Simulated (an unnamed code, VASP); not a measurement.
**W (zigzag W chain) in two plane-wave programs**

Aim: how closely do two programs agree when they are given the same cell, functional and k mesh? The structure shown is the end of the unnamed-code relaxation below.

Method: plane waves, with VASP 6.6.1 beside it; PBE, PBEsol and LDA, in the unnamed code.

### 1. The structure

The cell holds 2 atoms: 2 W. Cell: a = 9.000 Å, b = 7.500 Å, c = 2.979 Å, α = 90.0°, β = 90.0°, γ = 90.0°. Vacuum lies along a and b. The structure's axis is c.

### 2. The unnamed code: relaxation, PBE

The unnamed code runs on its default PAW (the set named soft_2) files.

This run makes the geometry at which the two programs are then compared.

File input.yaml:

```yaml
crystal:
  lattice:
    - [9.0, 0.0, 0.0]
    - [0.0, 7.5, 0.0]
    - [0.0, 0.0, 5.4354253816]
  atoms:
    - { symbol: W, position: [0.419720363, 0.5, 0.0] }
    - { symbol: W, position: [0.580279637, 0.5, 0.5] }
kpoints:
  mp_grid: { grid: [1, 1, 15] }
scf:
  occupations: { method: fermi_dirac, width: 0.05 }
hamiltonian:
  xc: pbe
relax:
  cell: { fix: [a, b, alpha, beta, gamma] }
  max_steps: 60
```

Run with:

```
$ dft run input.yaml --threads 4 --pin off --max-ram 8192MiB --backend cpu --events-out ev --progress --plain --runs-dir out
```

Numbers of over 12 decimals in the logs are rounded to 6 here.

The program printed:

```text
Engine: dft, aarch64-unknown-linux-gnu
Pseudopotentials: kind: paw
Pseudopotential: W, paw, valence charge 14, recommended cutoff 420 eV (normal), W.paw
Functional definition: PBE
  parameter kappa = 0.804
  parameter beta = 0.066725
  exchange = pbe_x(kappa = kappa, mu = beta*pi^2/3)
  correlation = pbe_c(beta = beta)
Crystal: 2 atoms, lattice volume = 366.891 Å³
Basis set: ecut = 420 eV, 7205 PW (Γ), exchange–correlation on 128×108×80 points (8 copies of the dense FFT grid, shifted against one another)
Bands: 18, of which v1, the nominal top of the filled ones, is band 14 counted from 1 (13 counted from 0)
Symmetry: 8 space group operations
Space group: Pmma (ITA 51), of the structure as read, at distance tolerance 7.2e-5 Å
k-points: 8 of 15
Non-local potential: W, projectors of the file, l = 0: 3, l = 1: 2, l = 2: 2, l = 3: 1
PAW form: soft (Blöchl's): semilocal exchange-correlation on the pseudo side does not see the compensation charge
PAW one-centre angular grid: W, 590 points (default); XC on 64 Gauss nodes
Initial density: superposition of atomic densities (neutral atoms: chi_scale 0, normalization atom), corrected by the library's trained network
Initial wavefunctions: pseudopotential atomic-orbital guess
Functional: x = pbe(κ = 0.804, μ = 0.219515), c = pbe(β = 0.066725)
SCF iter   1: F=—  HF=-20754.285146 eV  |F-HF|=—  |Δ(HF+E_count)|=         —  Δρ=6.33e-3  dr2=7.34e-2  ethr=1.77e-3  ⟨swp⟩=5.6  Hψ=648  notcnv=0
preconditioner: auto → LDOS  [metal: Δε(μ)=0.001 eV  Ē_g=1.246 eV  σ=0.050 eV  W_gap=0.01  n_scr=34 (ndim 8)  ℏωp=6.7 eV  f_vac=0.626  D(μ)=10.87/eV (n_scr^D=74)  β→1.0]
SCF iter   2: F=—  HF=-20754.292222 eV  |F-HF|=—  |Δ(HF+E_count)|=   7.08e-3  Δρ=3.64e-3  dr2=3.65e-2  ethr=2.62e-4  ⟨swp⟩=3.1  Hψ=353  notcnv=0
SCF iter   3: F=—  HF=-20754.284690 eV  |F-HF|=—  |Δ(HF+E_count)|=   7.53e-3  Δρ=1.26e-3  dr2=5.21e-3  ethr=1.30e-4  ⟨swp⟩=2.4  Hψ=248  notcnv=0
SCF iter   4: F=—  HF=-20754.284157 eV  |F-HF|=—  |Δ(HF+E_count)|=   5.32e-4  Δρ=3.33e-4  dr2=5.11e-4  ethr=1.86e-5  ⟨swp⟩=2.2  Hψ=193  notcnv=0
SCF iter   5: F=—  HF=-20754.284215 eV  |F-HF|=—  |Δ(HF+E_count)|=   5.73e-5  Δρ=1.43e-4  dr2=9.38e-5  ethr=1.82e-6  ⟨swp⟩=2.1  Hψ=205  notcnv=0
SCF iter   6: F=—  HF=-20754.284141 eV  |F-HF|=—  |Δ(HF+E_count)|=   7.34e-5  Δρ=6.77e-5  dr2=1.93e-5  ethr=3.35e-7  ⟨swp⟩=2.2  Hψ=216  notcnv=0
SCF iter   7: F=—  HF=-20754.284139 eV  |F-HF|=—  |Δ(HF+E_count)|=   2.53e-6  Δρ=1.85e-5  dr2=2.01e-6  ethr=6.90e-8  ⟨swp⟩=2.4  Hψ=181  notcnv=0
SCF iter   8: F=—  HF=-20754.284139 eV  |F-HF|=—  |Δ(HF+E_count)|=   4.16e-7  Δρ=7.02e-6  dr2=3.08e-7  ethr=7.18e-9  ⟨swp⟩=2.0  Hψ=195  notcnv=0
SCF iter   9: F=-20754.284139 eV  HF=-20754.284139 eV  |F-HF|=1.64e-9  |Δ(HF+E_count)|=   6.19e-8  Δρ=1.63e-6  dr2=2.09e-8  ethr=3.57e-10  ⟨swp⟩=4.8  Hψ=486  notcnv=0
SCF 1 converged in 9 iterations: F = -20754.284139 eV  dr2 = 2.09e-8
  greatest PAW one-centre occupation: 1.000 electrons in one spin orbital (limit 2), on the W atom at site 1 (counted from 0), in its partial waves of l = 0
relax step   1: F+E_penalty+E_count = -20754.28413916 eV  Δ(F+E_penalty+E_count) = +0.000e0 eV  max|allowed force component| = 2.629e0 eV/Å  Δτ_max = 0.0000 Å  P = -3.542 GPa  Ω = 366.891 Å³  fix = [a, b, alpha, beta, gamma]  reactions: a -1.705, b -0.202 GPa  (9 SCF iters, dr2 threshold 1.00e-7 eV, accepted)
[...]
relax step  12: F+E_penalty+E_count = -20762.05885877 eV  Δ(F+E_penalty+E_count) = -8.624e-2 eV  max|allowed force component| = 8.487e-3 eV/Å  Δτ_max = 0.0107 Å  P = -0.243 GPa  Ω = 203.007 Å³  energy of the carried Pulay correction = +6.246e-3 eV  fix = [a, b, alpha, beta, gamma]  reactions: a +0.256, b -0.307 GPa  (9 SCF iters, accepted)
[...]
relax step  13: F+E_penalty+E_count = -20762.06307499 eV  Δ(F+E_penalty+E_count) = -4.216e-3 eV  max|allowed force component| = 2.143e-2 eV/Å  Δτ_max = 0.0047 Å  P = -0.030 GPa  Ω = 201.081 Å³  energy of the carried Pulay correction = +6.368e-3 eV  fix = [a, b, alpha, beta, gamma]  reactions: a +0.225, b -0.308 GPa  (5 SCF iters, dr2 threshold 2.00e-7 eV, accepted)
[...]
relax step  14: F+E_penalty+E_count = -20762.06308146 eV  Δ(F+E_penalty+E_count) = -6.471e-6 eV  max|allowed force component| = 2.144e-3 eV/Å  Δτ_max = 0.0004 Å  P = -0.019 GPa  Ω = 201.100 Å³  energy of the carried Pulay correction = +6.367e-3 eV  fix = [a, b, alpha, beta, gamma]  reactions: a +0.251, b -0.308 GPa  (4 SCF iters, dr2 threshold 2.87e-8 eV, accepted)
[...]
relax step  15: F+E_penalty+E_count = -20762.06154956 eV  Δ(F+E_penalty+E_count) = +1.532e-3 eV  max|allowed force component| = 1.863e-3 eV/Å  Δτ_max = 0.0000 Å  P = -0.026 GPa  Ω = 201.100 Å³  fix = [a, b, alpha, beta, gamma]  reactions: a +0.246, b -0.314 GPa  stress off target by 1.07e-2 GPa on what of the cell is left free  SCF on the basis re-selected at this cell (its energy is not comparable with the rows above)  (6 SCF iters)
basis re-selected at this cell: Δ(F+E_penalty+E_count) = +1.532e-3 eV, ΔP = -0.007 GPa vs the last step (what re-selecting the basis moved, of the pressure what is left beyond the Pulay correction that the steps carried, after the strain that the cell walked since its last selection, with what the two solves' SCF thresholds leave and, on support functions, any second-order correction that the steps lacked; it is no measure of the basis error at this ecutwfc). The dense FFT grid was sized anew with the basis: this SCF ran on 64×54×20 points, the steps before it on 64×54×40, so part of this shift can come from that change (see relax.cell in the input reference). [rest of the remark cut]
SCF converged after 6 iterations
Free energy (F): -20762.061550 eV
Harris-Foulkes:  -20762.061550 eV  (|F-HF|=3.64e-12)
Internal energy: -20762.041176 eV  (E = F + TS)
E sigma→0 (E₀):  -20762.051363 eV
Entropy (-TS):   -0.020373 eV (-10.187 meV/atom)
Fermi energy:    0.405464 eV
--- Per-component energies (eV) ---
  E_band       = -767.057612
  E_kinetic    = 892.912108
  E_local      = -6583.438829  (includes V_loc(G=0)·N_el)
  E_nonlocal   = 11.599644
  E_hartree    = 2815.184724
  E_xc         = -525.672598
  E_vxc        = -466.635604  (∫ρ·V_xc dr)
  E_paw        = -17127.111486  (= ΣΔE_a)
  E_vpaw       = -251.863934  (= ΣTr[D̂ρ^β])
  E_aug_tail   = -0.000123  (compensation charges beyond the density's cutoff)
  E_ewald      = -245.514616
  E_smearing   = -0.020373  (= −TS)
  E_closure    = 0.000000  (closes the sum)
  Σ components = -20762.061550   (vs F -20762.061550, Δ=0.00e0)
--- Forces (eV/Å), atoms counted from 1 ---
  atom   1  W      0.00186333     0.00000000    -0.00000000
  atom   2  W     -0.00186333     0.00000000    -0.00000000
  max |Σ_I F_I| component: 2.17e-19 eV/Å
--- Stress (GPa, compression-positive) ---
        0.246311      -0.000000       0.000000
       -0.000000      -0.313531       0.000000
        0.000000       0.000000      -0.010739
  P = ⅓ Tr σ = -0.0260 GPa (-0.260 kbar)
--- Relaxed structure (14 steps of the walk, 13 accepted, 1 SCFs on fresh bases) ---
  F+E_penalty+E_count = -20762.06154956 eV   max|allowed force component| = 1.863e-3 eV/Å   (the final SCF, on the basis selected at the relaxed cell)
  cell:  # Å, volume = 201.1002 Å³
    - [9.0, 0.0, 0.0]
    - [0.0, 7.5, 0.0]
    - [0.0, 0.0, 2.979262]
  atoms:
    - { symbol: W, position: [0.402773, 0.5, 0.0] }
    - { symbol: W, position: [0.597227, 0.5, 0.500000] }
```

Elapsed: 15 s, on 4 threads of Arm Neoverse V1, shared host.

### 3. VASP: single point, PBE

The same cell, functional, mesh and smearing now go to VASP, with its own data sets.

Lines of VASP's logs that name or quote its potential files are left out.

File INCAR:

```
SYSTEM = W
PREC = Accurate
ENCUT = 600
EDIFF = 1E-06
NELM = 120
ISMEAR = -1
SIGMA = 0.05
LREAL = .FALSE.
ALGO = Normal
GGA = PE
NBANDS = 12
LASPH = .TRUE.
LORBIT = 11
LWAVE = .FALSE.
LCHARG = .FALSE.
ISIF = 2
GGA_COMPAT = .FALSE.
KPAR = 2
```

File POSCAR:

```
W
1.0
    9.0000000000      0.0000000000      0.0000000000
    0.0000000000      7.5000000000      0.0000000000
    0.0000000000      0.0000000000      2.9792616148
W
2
Direct
    0.4027733326      0.5000000000      0.0000000000
    0.5972266674      0.5000000000      0.5000000000
```

File KPOINTS:

```
Automatic mesh
0
Gamma
1 1 15
0 0 0
```

Potentials, in the order of the species: W (PBE family, release 64).

Run with:

```
$ mpirun -np 2 vasp_std
```

The program printed:

```text
[banner, memory and clock lines left out]
running    2 mpi-ranks, on    1 nodes
 distrk:  each k-point on    1 cores,    2 groups
 distr:  one band on    1 cores,    1 groups

 POSCAR found type information on POSCAR W
 POSCAR found :  1 types and       2 ions
 LDA part: xc-table for (Slater+PW92), standard interpolation
 POSCAR, INCAR and KPOINTS ok, starting setup
 FFT: planning ... GRIDC
 FFT: planning ... GRID_SOFT
 FFT: planning ... GRID
 WAVECAR not read
 entering main loop
       N       E                     dE             d eps       ncg     rms          rms(c)
DAV:   1     0.509581160215E+02    0.50958E+02   -0.37918E+03   192   0.767E+02
DAV:   2    -0.125945352926E+02   -0.63553E+02   -0.57695E+02   348   0.111E+02
DAV:   3    -0.206856411373E+02   -0.80911E+01   -0.79012E+01   252   0.500E+01
DAV:   4    -0.209052437259E+02   -0.21960E+00   -0.21723E+00   312   0.876E+00
DAV:   5    -0.209095427884E+02   -0.42991E-02   -0.42968E-02   252   0.901E-01    0.188E+01
DAV:   6    -0.189489754215E+02    0.19606E+01   -0.44816E+00   244   0.869E+00    0.102E+01
DAV:   7    -0.186410190956E+02    0.30796E+00   -0.10325E+00   232   0.567E+00    0.130E+00
DAV:   8    -0.186363680191E+02    0.46511E-02   -0.62006E-02   244   0.144E+00    0.312E-01
DAV:   9    -0.186351664431E+02    0.12016E-02   -0.50022E-03   268   0.353E-01    0.908E-02
DAV:  10    -0.186357433662E+02   -0.57692E-03   -0.74325E-04   224   0.143E-01    0.576E-02
DAV:  11    -0.186367659767E+02   -0.10226E-02   -0.80981E-04   224   0.187E-01    0.482E-02
DAV:  12    -0.186371528346E+02   -0.38686E-03   -0.21404E-04   284   0.937E-02    0.346E-02
DAV:  13    -0.186372483840E+02   -0.95549E-04   -0.31598E-05   216   0.402E-02    0.852E-03
DAV:  14    -0.186372616027E+02   -0.13219E-04   -0.13154E-05   216   0.255E-02    0.333E-03
DAV:  15    -0.186372628544E+02   -0.12517E-05   -0.14499E-06   264   0.881E-03    0.101E-03
DAV:  16    -0.186372630867E+02   -0.23232E-06   -0.20952E-07   160   0.351E-03
   1 F= -.18637263E+02 E0= -.18626985E+02  d E =-.205554E-01
```

Parts of OUTCAR (step 3):

```text
ion  position               nearest neighbor table
   1  0.403  0.500  0.000-   2 2.30   2 2.30
   2  0.597  0.500  0.500-   1 2.30   1 2.30

  LATTYP: Found a simple orthorhombic cell.
 ALAT       =     2.9792616148
 B/A-ratio  =     2.5174022861
 C/A-ratio  =     3.0208827433

 Subroutine GETGRP returns: Found  8 space group operations
 (whereof  4 operations were pure point group operations)

The static configuration has the point symmetry C_2v.
 The point group associated with its full space group is D_2h.

 Found      8 irreducible k-points:

   k-points           NKPTS =      8   k-points in BZ     NKDIM =      8   number of bands    NBANDS=     12

   dimension x,y,z NGX =    72 NGY =   60 NGZ =   24
   dimension x,y,z NGXF=   144 NGYF=  120 NGZF=   48

   ENCUT  =  600.0 eV  44.10 Ry    6.64 a.u.  17.98 14.98  5.95*2*pi/ulx,y,z

   NELECT =      12.0000    total number of electrons

 k-points in reciprocal lattice and weights: Automatic mesh
   0.00000000  0.00000000  0.00000000       0.067
   0.00000000  0.00000000  0.06666667       0.133
   0.00000000  0.00000000  0.13333333       0.133
   0.00000000  0.00000000  0.20000000       0.133
   0.00000000  0.00000000  0.26666667       0.133
   0.00000000  0.00000000  0.33333333       0.133
   0.00000000  0.00000000  0.40000000       0.133
   0.00000000  0.00000000  0.46666667       0.133

 average (electrostatic) potential at core
       1 -47.2742       2 -47.2742

 E-fermi :  -1.9352

 k-point     1 :       0.0000    0.0000    0.0000
  band No.  band energies     occupation
    ...
      2      -6.8357      2.00000
      3      -3.9535      2.00000
      4      -3.7804      2.00000
      5      -3.6694      2.00000
      6      -2.4615      1.99995
      7      -1.4177      0.00006
      8      -1.2584      0.00000
      9      -0.8700      0.00000
     10      -0.5906      0.00000
     11      -0.5103      0.00000
    ...

 k-point     2 :       0.0000    0.0000    0.0667
  band No.  band energies     occupation
    ...
      3      -3.9671      2.00000
      4      -3.9631      2.00000
      5      -3.6162      2.00000
      6      -2.2391      1.99542
      7      -1.9866      1.47306
      8      -0.7949      0.00000
      9      -0.7215      0.00000
     10      -0.6606      0.00000
     11      -0.4471      0.00000
     12       1.4150      0.00000

 k-point     3 :       0.0000    0.0000    0.1333
  band No.  band energies     occupation
    ...
      2      -6.2438      2.00000
      3      -4.3079      2.00000
      4      -4.0025      2.00000
      5      -3.4615      2.00000
      6      -2.6234      2.00000
      7      -1.8047      0.13697
      8      -0.8060      0.00000
      9      -0.5716      0.00000
     10      -0.2518      0.00000
     11      -0.1751      0.00000
    ...

  Total       -1.9581583     -0.3947323     -1.6883733      0.0000000      0.0000000      0.0000000
  in kB      -15.6007673     -3.1448569    -13.4513739      0.0000000      0.0000000      0.0000000
  external PRESSURE =     -10.7323327 kB  Pullay stress =       0.0000000 kB

  energy-cutoff  :      600.00
  volume of cell :      201.10
      direct lattice vectors                 reciprocal lattice vectors
     9.000000000  0.000000000  0.000000000     0.111111111  0.000000000  0.000000000
     0.000000000  7.500000000  0.000000000     0.000000000  0.133333333  0.000000000
     0.000000000  0.000000000  2.979261615     0.000000000  0.000000000  0.335653638

 POSITION                                       TOTAL-FORCE (eV/Angst)
 -----------------------------------------------------------------------------------
      3.62496      3.75000      0.00000         1.297184      0.000000      0.000000
      5.37504      3.75000      1.48963        -1.297184      0.000000      0.000000
 -----------------------------------------------------------------------------------
    total drift:                                0.000000      0.000000      0.000000

  FREE ENERGIE OF THE ION-ELECTRON SYSTEM (eV)
  ---------------------------------------------------
  free  energy   TOTEN  =       -18.6372630867 eV

  energy  without entropy=      -18.6167076926  energy(sigma->0) =      -18.62698539

 total charge
# of ion       s       p       d       tot
------------------------------------------
    1        0.755   0.302   4.316   5.373
    2        0.755   0.302   4.316   5.373
--------------------------------------------------
tot          1.509   0.604   8.633  10.746

[... 3 further parts left out ...]
```

### 4. Comparison

Known differences besides the potentials themselves: the data sets hold 28 valence electrons in the unnamed code (on its default PAW (the set named soft_2) files) and 12 in VASP; the cutoff is 420 eV in the unnamed code and 600 eV in VASP; the unnamed code's pressure holds a Pulay correction, VASP's none. Total energies have different zeros and are not compared.

The two programs side by side:

| quantity | unnamed code | VASP | difference |
| --- | --- | --- | --- |
| pressure (GPa) | -0.03 | -1.07 | +1.05 |

Forces (eV/Å; atoms numbered as in POSCAR):

```
atom       unnamed x, y, z          VASP x, y, z
  W1   0.002, 0.000, 0.000   1.297, 0.000, 0.000
  W2  -0.002, 0.000, 0.000  -1.297, 0.000, 0.000
```

The forces differ by 748 meV/Å r.m.s., where the r.m.s. force is 0.001 eV/Å in the unnamed code and 0.749 eV/Å in VASP: the atoms lie near their places of rest in the unnamed code, so a percentage would say little (all taken over all components).

### 5. The unnamed code: relaxation, PBEsol

This run makes the geometry at which the two programs are then compared. The cell compared in this pair holds 198.65 Å³, against 201.10 Å³ for the pair before.

The structure compared here is the end of the unnamed-code relaxation.

input.yaml, the sections that differ from step 2:

```yaml
crystal:
  lattice:
    - [9.0, 0.0, 0.0]
    - [0.0, 7.5, 0.0]
    - [0.0, 0.0, 5.4354253816]
  atoms:
    - { symbol: W, position: [0.419720363, 0.5, 0.0], spin: 2.0 }
    - { symbol: W, position: [0.580279637, 0.5, 0.5], spin: 2.0 }
magnetization:
  spin_polarized: true
hamiltonian:
  xc: pbesol
# kpoints, scf, relax: as in step 2
```

Run with:

```
$ dft run input.yaml --threads 4 --pin off --max-ram 8192MiB --backend cpu --events-out ev --progress --plain --runs-dir out
```

The program printed:

```text
[...]
Crystal: 2 atoms, lattice volume = 366.891 Å³
Basis set: ecut = 420 eV, 7205 PW (Γ), exchange–correlation on 128×108×80 points (8 copies of the dense FFT grid, shifted against one another)
Bands: 20, of which v1, the nominal top of the filled ones, is band 14 counted from 1 (13 counted from 0)
Symmetry: 8 space group operations
[...]
-0.000000      -0.000000      -0.008015
  P = ⅓ Tr σ = -0.0235 GPa (-0.235 kbar)
--- Relaxed structure (15 steps of the walk, 14 accepted, 1 SCFs on fresh bases) ---
[...]
cell:  # Å, volume = 198.6481 Å³
    - [9.0, 0.0, 0.0]
    - [0.0, 7.5, 0.0]
    - [0.0, 0.0, 2.942934]
  atoms:
    - { symbol: W, position: [0.403353, 0.500000, 0.0] }
    - { symbol: W, position: [0.596647, 0.500000, 0.500000] }
[key lines of the parts left out:]
SCF converged after 8 iterations
Magnetization: -0.0000 μB (14.0000 up, 14.0000 down)
Free energy (F): -20504.859166 eV
Fermi energy:    0.387276 eV
```

Elapsed: 51 s, on 4 threads of Arm Neoverse V1, shared host.

[end of part 1 of 2]

[Lines on the potential files, build, host, timing and source positions are cut from VASP's logs without a mark.]

[Logs are printed without paths, hosts, clocks, repeated set-up lines and the standing remarks that a program may print on its own settings, such as how far it seeks lower states.]

[Hosts, paths, dates, database ids (printed as entryN), source tags and the programs' standing remarks are cut or masked in the printed files.]

[VASP runs that did not converge can be left out without a line of their own.]
